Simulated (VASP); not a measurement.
# LaPdPb (P-62m) in VASP: single point with PBEsol

Aim: the single point of LaPdPb with PBEsol.

All numbers are computed with VASP 6.6.1; they aren't measurements. Logs are shortened: lines on timing, memory, paths and dates and some standing lists are left out, and cuts for length are marked.

## (1) The cell of the first run

The structure is hexagonal, space group P-62m (No. 189). The conventional cell has a = 7.987 Å, b = 7.987 Å, c = 4.683 Å, α = 90.00°, β = 90.00°, γ = 120.00°. Pb (site symmetry m2m) has 4 Pd at 2.97 to 3.16 Å and 2 Pb at 3.17 Å and 6 La at 3.65 to 3.74 Å within 3.9 Å. Within 4.4 Å of La (site symmetry m2m) lie 5 Pd at 3.35 to 3.36 Å and 6 Pb at 3.65 to 3.74 Å and 4 La at 4.14 Å. Pd (site symmetry -6) has 3 Pb at 3.16 Å and 6 La at 3.35 Å within 4.2 Å. Pd (site symmetry -62m) has 6 Pb at 2.97 Å and 3 La at 3.36 Å within 3.9 Å.

## (2) Single point, PBEsol

INCAR

```
SYSTEM = LaPdPb
PREC     = Accurate       ! precision mode
ENCUT    = 520            ! plane-wave cutoff, eV
EDIFF    = 1E-6           ! SCF threshold, eV
ISMEAR   = -1             ! smearing method
SIGMA    = 0.011          ! smearing width, eV
LREAL    = .False.        ! projectors in reciprocal space
LASPH    = .True.         ! aspherical terms in the spheres
NELM     = 60             ! most SCF steps
ALGO     = Normal         ! electronic algorithm
ISIF     = 2              ! what is computed and relaxed
LWAVE    = .False.        ! write WAVECAR
LCHARG   = .False.        ! write CHGCAR
GGA      = PS             ! functional
NBANDS   = 62             ! bands
```

KPOINTS

```
Automatic mesh
0
Gamma
  3 3 4
  0 0 0
```

POSCAR

```
LaPdPb
1.0
    3.9934680000      6.9168890000      0.0000000000
   -3.9934680000      6.9168890000      0.0000000000
    0.0000000000      0.0000000000      4.6826650000
Pb La Pd
3 3 3
Direct
    0.2288000000      0.7712000000      0.5000000000
    0.7712000000      0.0000000000      0.5000000000
    0.0000000000      0.2288000000      0.5000000000
    0.5792000000      0.4208000000      0.0000000000
    0.4208000000      0.0000000000      0.0000000000
    0.0000000000      0.5792000000      0.0000000000
    0.3333300000      0.3333400000      0.5000000000
    0.6666700000      0.6666600000      0.5000000000
    0.0000000000      0.0000000000      0.0000000000
```

Potentials or basis: VASP PAW PBE potentials, release 64 (Pb_d, La, Pd).

The run is started by

```sh
$ cat potpaw_PBE.64/Pb_d/POTCAR potpaw_PBE.64/La/POTCAR potpaw_PBE.64/Pd/POTCAR > POTCAR
$ mpirun -np 1 vasp_std > vasp.out
```

OUTCAR:

```text
SYSTEM = LaPdPb
   PREC = Accurate
   ENCUT = 520
   EDIFF = 1E-6
   ISMEAR = -1
   LREAL = .False.
   LASPH = .True.
   NELM = 60
   ISIF = 2
   GGA = PS

 ion  position               nearest neighbor table
   1  0.229  0.771  0.500-   9 2.97   9 2.97   7 3.16   8 3.16   2 3.17   3 3.17   4 3.65   4 3.65
                             6 3.74   5 3.74   6 3.74   5 3.74
   2  0.771  0.000  0.500-   9 2.97   9 2.97   8 3.16   7 3.16   3 3.17   1 3.17   5 3.65   5 3.65
                             4 3.74   4 3.74   6 3.74   6 3.74
   3  0.000  0.229  0.500-   9 2.97   9 2.97   8 3.16   7 3.16   2 3.17   1 3.17   6 3.65   6 3.65
                             4 3.74   4 3.74   5 3.74   5 3.74
   4  0.579  0.421  0.000-   8 3.35   8 3.35   7 3.35   7 3.35   9 3.36   1 3.65   1 3.65   2 3.74
                             3 3.74   2 3.74   3 3.74
   5  0.421  0.000  0.000-   7 3.35   7 3.35   8 3.35   8 3.35   9 3.36   2 3.65   2 3.65   1 3.74
                             1 3.74   3 3.74   3 3.74
   6  0.000  0.579  0.000-   7 3.35   7 3.35   8 3.35   8 3.35   9 3.36   3 3.65   3 3.65   1 3.74
                             1 3.74   2 3.74   2 3.74
   7  0.333  0.333  0.500-   1 3.16   3 3.16   2 3.16   6 3.35   6 3.35   4 3.35   4 3.35   5 3.35
                             5 3.35
   8  0.667  0.667  0.500-   3 3.16   1 3.16   2 3.16   4 3.35   4 3.35   6 3.35   6 3.35   5 3.35
                             5 3.35
   9  0.000  0.000  0.000-   2 2.97   3 2.97   2 2.97   3 2.97   1 2.97   1 2.97   6 3.36   5 3.36
                             4 3.36

  LATTYP: Found a hexagonal cell.
 ALAT       =     7.9869355892
 C/A-ratio  =     0.5862905676

  Lattice vectors:

 A1 = (   3.9934680000,  -6.9168890000,   0.0000000000)
 A2 = (   3.9934680000,   6.9168890000,   0.0000000000)
 A3 = (   0.0000000000,   0.0000000000,   4.6826650000)

Analysis of symmetry for initial positions (statically):
=====================================================================
 Subroutine PRICEL returns:
 Original cell was already a primitive cell.

 Routine SETGRP: Setting up the symmetry group for a
 hexagonal supercell.

 Subroutine GETGRP returns: Found  4 space group operations
 (whereof  4 operations were pure point group operations)
 out of a pool of 24 trial point group operations.

The static configuration has the point symmetry C_2v.

Analysis of symmetry for dynamics (positions and initial velocities):
=====================================================================
 Subroutine PRICEL returns:
 Original cell was already a primitive cell.

 Routine SETGRP: Setting up the symmetry group for a
 hexagonal supercell.

 Subroutine GETGRP returns: Found  4 space group operations
 (whereof  4 operations were pure point group operations)
 out of a pool of 24 trial point group operations.

The dynamic configuration has the point symmetry C_2v.

 Subroutine INISYM returns: Found  4 space group operations
 (whereof  4 operations are pure point group operations),
 and found     1 'primitive' translations

----------------------------------------------------------------------------------------

                                     Primitive cell

  volume of cell :     258.6927

  direct lattice vectors                    reciprocal lattice vectors
     3.993468000  6.916889000  0.000000000     0.125204459  0.072286833  0.000000000
    -3.993468000  6.916889000  0.000000000    -0.125204459  0.072286833  0.000000000
     0.000000000  0.000000000  4.682665000     0.000000000  0.000000000  0.213553607

  length of vectors
     7.986935589  7.986935589  4.682665000     0.144573659  0.144573659  0.213553607

  position of ions in fractional coordinates (direct lattice)
     0.228800000  0.771200000  0.500000000
     0.771200000  0.000000000  0.500000000
     0.000000000  0.228800000  0.500000000
     0.579200000  0.420800000  0.000000000
     0.420800000  0.000000000  0.000000000
     0.000000000  0.579200000  0.000000000
     0.333330000  0.333340000  0.500000000
     0.666670000  0.666660000  0.500000000
     0.000000000  0.000000000  0.000000000

  ion indices of the primitive-cell ions
   primitive index   ion index
                 1           1
                 2           2
                 3           3
                 4           4
                 5           5
                 6           6
                 7           7
                 8           8
                 9           9

----------------------------------------------------------------------------------------

 KPOINTS: Automatic mesh

Automatic generation of k-mesh.
 Grid dimensions read from file:
 generate k-points for:    3    3    4

 Generating k-lattice:

  Cartesian coordinates                     Fractional coordinates (reciprocal lattice)
     0.041734820  0.024095611  0.000000000     0.333333333  0.000000000  0.000000000
    -0.041734820  0.024095611  0.000000000     0.000000000  0.333333333  0.000000000
     0.000000000  0.000000000  0.053388402     0.000000000  0.000000000  0.250000000

  Length of vectors
     0.048191220  0.048191220  0.053388402

  Shift w.r.t. Gamma in fractional coordinates (k-lattice)
     0.000000000  0.000000000  0.000000000

 Subroutine IBZKPT returns following result:
 ===========================================

 Found     12 irreducible k-points:

 Following reciprocal coordinates:
            Coordinates               Weight
  0.000000  0.000000  0.000000      1.000000
  0.333333 -0.000000  0.000000      4.000000
 -0.000000  0.333333  0.000000      2.000000
 -0.333333  0.333333  0.000000      2.000000
  0.000000  0.000000  0.250000      2.000000
  0.333333 -0.000000  0.250000      8.000000
 -0.000000  0.333333  0.250000      4.000000
 -0.333333  0.333333  0.250000      4.000000
  0.000000  0.000000  0.500000      1.000000
  0.333333 -0.000000  0.500000      4.000000
 -0.000000  0.333333  0.500000      2.000000
 -0.333333  0.333333  0.500000      2.000000
   k-points           NKPTS =     12   k-points in BZ     NKDIM =     12   number of bands    NBANDS=     62
   number of dos      NEDOS =    301   number of ions     NIONS =      9
   total plane-waves  NPLWV = 129600
   dimension x,y,z NGX =    60 NGY =   60 NGZ =   36
   dimension x,y,z NGXF=   120 NGYF=  120 NGZF=   72
   ions per type =               3   3   3
   NGX,Y,Z   is equivalent  to a cutoff of  12.49, 12.49, 12.78 a.u.
   NGXF,Y,Z  is equivalent  to a cutoff of  24.98, 24.98, 25.56 a.u.
 SYSTEM =  LaPdPb
   PREC   = accura    normal or accurate (medium, high low for compatibility)
   ISTART =      0    job   : 0-new  1-cont  2-samecut
   ICHARG =      2    charge: 1-file 2-atom 10-const
   ISPIN  =      1    spin polarized calculation?
   LNONCOLLINEAR =      F non collinear calculations
   LSORBIT =      F    spin-orbit coupling
   LASPH  =      T    aspherical Exc in radial PAW
   ENCUT  =  520.0 eV  38.22 Ry    6.18 a.u.  14.85 14.85  8.71*2*pi/ulx,y,z
   NELM   =     60;   NELMIN=  2; NELMDL= -5     # of ELM steps
   EDIFF  = 0.1E-05   stopping-criterion for ELM
   LREAL  =      F    real-space projection
[... 7 lines left out ...]
   TEBEG  =    0.0;   TEEND  =   0.0 temperature during run
   PSTRESS=    0.0 pullay stress
   NELECT =     105.0000    total number of electrons
   NUPDOWN=      -1.0000    fix difference up-down
   EMIN   =  10.00;   EMAX   =-10.00  energy-range for DOS
   EFERMI =   0.00;   METHOD = LEGACY
   ISMEAR =    -1;   SIGMA  =   0.01  broadening in eV -4-tet -1-fermi 0-gaus
   EFERMI_NEDOS =   21; number of points for ismear=-14 and -15
   IALGO  =     38    algorithm
   IMIX   =      4    mixing-type and parameters
     AMIX     =   0.40;   BMIX     =  1.00
     AMIX_MAG =   1.60;   BMIX_MAG =  1.00
  volume/ion in A,a.u.               =      28.74       193.97
  Fermi-wavevector in a.u.,A,eV,Ry     =   1.212113  2.290562 19.989935  1.469219
  Thomas-Fermi vector in A             =   2.347608
   LORBIT       =      0    0 simple, 1 ext, 2 COOP (PROOUT), +10 PAW based schemes
   GGA     = PS    functional components
   LHFCALC =     F    Hartree Fock is set to
   AEXX    =    0.0000 exact exchange contribution
   IVDW    =     0    specifies the selected vdW correction
   LEPSILON=     F    determine dielectric tensor
   LRPA    =     F    only Hartree local field effects (RPA)
 non-spin polarized calculation
  energy-cutoff  :      520.00
  volume of cell :      258.69
 maximum number of plane-waves:      7023
   NGX = 29   NGY = 29   NGZ = 17

 number of electron     105.0000005 magnetization

 Free energy of the ion-electron system (eV)
  ---------------------------------------------------
  ext. energy  EPLUGINS =         0.00000000
  ---------------------------------------------------
  free energy    TOTEN  =       -50.95424033 eV

  energy without entropy =      -50.95245658  energy(sigma->0) =      -50.95334845

 E-fermi :   7.3959     XC(G=0): -10.3617

 val. band max:        7.3467919284   @ k =   0.0000   0.0000   0.2500
 cond. band min:       7.4104598277   @ k =  -0.3333   0.3333   0.2500
 fundamental gap:      0.0636678992
 Fermi energy:         7.3959210231

 k-point     1 :       0.0000    0.0000    0.0000
  band No.  band energies     occupation
      1     -25.8708      2.00000
      2     -25.8415      2.00000
      3     -25.8415      2.00000
      4      -9.7226      2.00000
      5      -9.6383      2.00000
      6      -9.6382      2.00000
[... 54 lines left out ...]
     61       8.7308      0.00000
     62       8.7396      0.00000

 k-point     2 :       0.3333   -0.0000    0.0000
  band No.  band energies     occupation
      1     -25.8646      2.00000
      2     -25.8477      2.00000
      3     -25.8416      2.00000
      4      -9.7032      2.00000
      5      -9.6305      2.00000
      6      -9.5630      2.00000
[... 639 lines left out ...]
     61       8.7908      0.00000
     62       8.8609      0.00000

 k-point    12 :      -0.3333    0.3333    0.5000
  band No.  band energies     occupation
      1     -25.8522      2.00000
      2     -25.8521      2.00000
      3     -25.8383      2.00000
      4      -9.6626      2.00000
      5      -9.6626      2.00000
      6      -9.6276      2.00000
[... 54 lines left out ...]
     61       8.8491      0.00000
     62       8.8732      0.00000

------------------------ aborting loop because EDIFF is reached ----------------------------------------

  FORCE on cell =-STRESS in cart. coord.  units (eV):
  Direction    XX          YY          ZZ          XY          YZ          ZX
  --------------------------------------------------------------------------------------
  -------------------------------------------------------------------------------------
  Total      -12.0348716    -12.0348635    -18.8628216      0.0000056      0.0000000      0.0000000
  in kB      -74.5363197    -74.5362691   -116.8242872      0.0000350      0.0000000      0.0000000
  external PRESSURE =     -88.6322920 kB  Pullay stress =       0.0000000 kB

 VOLUME and BASIS-vectors are now :
 -----------------------------------------------------------------------------
  energy-cutoff  :      520.00
  volume of cell :      258.69
      direct lattice vectors                 reciprocal lattice vectors
     3.993468000  6.916889000  0.000000000     0.125204459  0.072286833  0.000000000
    -3.993468000  6.916889000  0.000000000    -0.125204459  0.072286833  0.000000000
     0.000000000  0.000000000  4.682665000     0.000000000  0.000000000  0.213553607

 POSITION                                       TOTAL-FORCE (eV/Angst)
 -----------------------------------------------------------------------------------
     -2.16606      6.91689      2.34133         1.180172      0.000009      0.000000
      3.07976      5.33430      2.34133        -0.590102     -1.022087      0.000000
     -0.91371      1.58258      2.34133        -0.590078      1.022064      0.000000
      0.63257      6.91689      0.00000         0.041420      0.000022      0.000000
      1.68045      2.91063      0.00000        -0.020725     -0.035897      0.000000
     -2.31302      4.00626      0.00000        -0.020691      0.035882      0.000000
     -0.00004      4.61128      2.34133         0.000054     -0.000031      0.000000
      0.00004      9.22250      2.34133        -0.000054      0.000031      0.000000
      0.00000      0.00000      0.00000         0.000004      0.000007      0.000000
 -----------------------------------------------------------------------------------
    total drift:                                0.000002      0.000002     -0.000000

  FREE ENERGIE OF THE ION-ELECTRON SYSTEM (eV)
  ---------------------------------------------------
  free  energy   TOTEN  =       -50.9542403254 eV

  energy  without entropy=      -50.9524565777  energy(sigma->0) =      -50.95334845
```

Wall time 4.5 min (1 thread of Intel Xeon Platinum 8488C (Sapphire Rapids), shared host); peak memory 0.45 GiB.

Results:

```yaml
Free_energy: -50.9542 eV
Pressure: -8.9 GPa
Largest_force: 1.180 eV/Å
Band_gap_on_the_k_mesh: zero (an odd number of electrons rules out a gap without spin polarisation)
```

Forces on the atoms (eV/Å):
```
Pb   1.180  0.000  0.000
Pb  -0.590 -1.022  0.000
Pb  -0.590  1.022  0.000
La   0.041  0.000  0.000
La  -0.021 -0.036  0.000
La  -0.021  0.036  0.000
Pd   0.000  0.000  0.000
Pd   0.000  0.000  0.000
Pd   0.000  0.000  0.000
```

Stress tensor (GPa, compression positive):
```
 -7.45   0.00   0.00
  0.00  -7.45   0.00
  0.00   0.00 -11.68
```

Levels at points of the mesh, in eV from the Fermi level:
```csv
k point,band 49,band 50,band 51,band 52,band 53,band 54,band 55,band 56,band 57,band 58
"(0.00, 0.00, 0.00)",-1.69,-0.76,0.24,0.42,0.60,0.60,0.74,0.84,0.84,1.22
"(0.00, 0.00, 0.50)",-1.18,-0.89,-0.89,-0.79,-0.79,0.93,1.09,1.09,1.09,1.09
```

Caveat: the cell stands under tension; the PAW data sets were made with another functional, which shifts forces and pressure a little; spin-orbit coupling is left out, which moves the levels of the heavy elements.

The gap in the log of VASP goes by the Fermi energy; the results here count the filled bands.